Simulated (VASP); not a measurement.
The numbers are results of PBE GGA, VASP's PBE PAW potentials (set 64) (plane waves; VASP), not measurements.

A VASP calculation is set up with these files.

**INCAR**
```
ALGO=Normal
EDIFF=1E-6
ENCUT=400
GGA=PE
ISIF=2
ISMEAR=1
ISPIN=2
LASPH=.True.
LCHARG=.False.
LMAXMIX=6
LORBIT=10
LREAL=.False.
LWAVE=.False.
MAGMOM=2.0 0.0
NELM=100
NUPDOWN=0
PREC=Accurate
SIGMA=0.1
SYSTEM=CoPt
```

### POSCAR
```
CoPt
3.70
  0.7270270270   0.0000000000   0.0000000000
  0.0000000000   0.7270270270   0.0000000000
  0.0000000000   0.0000000000   1.0000000000
Co Pt
1 1
Cart
  0.0000000000   0.0000000000   0.0000000000
  0.3635135135   0.3635135135   0.5000000000
```

KPOINTS:
```
Regular mesh
0
gamma
  12 12 9
0 0 0
```

POTCAR, in this order: Co Pt (PBE.64 set). Program: vasp_std.

### Question
What does the run give for the energy per atom (σ→0) and pressure?

### Answer

* **energy per atom (σ→0)**: -6.487 eV/atom
* **pressure**: -60.7 kbar

File OSZICAR:
```
...
DAV:  12    -0.129748236069E+02    0.67780E-04   -0.50960E-05  9340   0.853E-02    0.499E-02
DAV:  13    -0.129748166286E+02    0.69783E-05   -0.87656E-06  9024   0.389E-02    0.264E-02
DAV:  14    -0.129748188684E+02   -0.22398E-05   -0.89401E-06  5998   0.365E-02    0.581E-03
DAV:  15    -0.129748204450E+02   -0.15765E-05   -0.58258E-06  4928   0.249E-02    0.541E-03
DAV:  16    -0.129748215030E+02   -0.10581E-05   -0.29467E-06  4310   0.163E-02    0.434E-03
DAV:  17    -0.129748226904E+02   -0.11874E-05   -0.12392E-05  5390   0.327E-02    0.312E-03
DAV:  18    -0.129748233285E+02   -0.63810E-06   -0.35644E-06  5480   0.164E-02
   1 F= -.12974823E+02 E0= -.12974651E+02  d E =-.518392E-03  mag=    -0.0000
```

The compound is CoPt in the L1_0 structure. The cell was not relaxed at this level. NUPDOWN = 0 holds the cell moment at zero, and the site moments vanish too, so the energy and pressure are those of a non-magnetic state, while real L1_0 CoPt is a ferromagnet. The run is one of a series of settings (NUPDOWN = 0 against the base run), some of them coarse on purpose.
